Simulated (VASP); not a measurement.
Given:

```
W
1.0
   -1.52981     1.59356     1.59356
    1.52981    -1.59356     1.59356
    1.52981     1.59356    -1.59356
W
1
Direct
  0.00000   0.00000   0.00000
```

The numbers are results of PBE GGA, VASP's PBE PAW potentials (set 64) (plane waves; VASP), not measurements. Run with 480 eV cut-off, 14×14×14 Γ-centred mesh, first-order Methfessel-Paxton smearing of 0.10 eV, potentials W_sv.

Task: Give the stress tensor in GPa (positive for a compressed cell).

Result: 
```
21.81   0.00   0.00
 0.00   8.85   0.00
 0.00   0.00   8.85
```
The pressure is its mean diagonal, 13.17 GPa.

The compound is W in the bcc structure. This cell was strained or had an atom moved on purpose.
